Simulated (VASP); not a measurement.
VASP runs on MnO (space group Fm-3m) share one base input (PBE GGA, plane waves, VASP's PBE PAW potentials (set 64)) and change the settings named in each case.

File POSCAR:
```
MnO
8.74680
  0.5000000000   0.2500000000   0.2500000000
  0.2500000000   0.5000000000   0.2500000000
  0.2500000000   0.2500000000   0.5000000000
Mn O
2 2
Cartesian
  0.0000000000   0.0000000000   0.0000000000
  0.5000000000   0.5000000000   0.5000000000
  0.2500000000   0.2500000000   0.2500000000
  0.7500000000   0.7500000000   0.7500000000
```

**INCAR**
```
ALGO  =  Normal
EDIFF  =  1E-6
ENCUT  =  400
GGA  =  PE
ISIF  =  2
ISMEAR  =  -1
ISPIN  =  2
LASPH  =  .TRUE.
LCHARG  =  .FALSE.
LMAXMIX  =  4
LORBIT  =  11
LREAL  =  .FALSE.
LWAVE  =  .FALSE.
MAGMOM  =  5.0 -5.0 2*0.0
NELM  =  100
PREC  =  Accurate
SIGMA  =  0.01
SYSTEM  =  MnO
```

**KPOINTS**
```
kpoints
0
G
 7 7 7
0 0 0
```

POTCAR, in this order: Mn_pv O (PBE.64 set). Program: vasp_std.

```csv
change,E(σ→0) (eV/atom),pressure (GPa)
base run,-8.2720,1.83
GGA = PS,-8.6936,…
KPOINTS 3×3×3 Γ-centred mesh,-8.2552,1.69
"LDAU = .TRUE., LDAUJ = 0 0, LDAUL = 2 -1, LDAUTYPE = 2, LDAUU = 7.0 0",-7.4333,…
```

### Question
Fill in the missing entries.

### Answer

- LDAU = .TRUE., LDAUJ = 0 0, LDAUL = 2 -1, LDAUTYPE = 2, LDAUU = 7.0 0, pressure (GPa): 11.38
- GGA = PS, pressure (GPa): -5.75

Energies of different potentials or functionals have different zeros.  At 400 eV the pressure can carry a Pulay error.

Left out are runs that ran out of time, are held back, or changed the cell or the kind of run, fixed moments of cells without a moment, rows past the twelfth, gaps on odd meshes, pressures of charged cells and columns that move by less than the noise.

The structure is a typed MnO crystal. The cell was not relaxed at this level, its lattice was scaled by up to 2.5 %. The spin order is the one that the start imposed; others were not tried in this run.
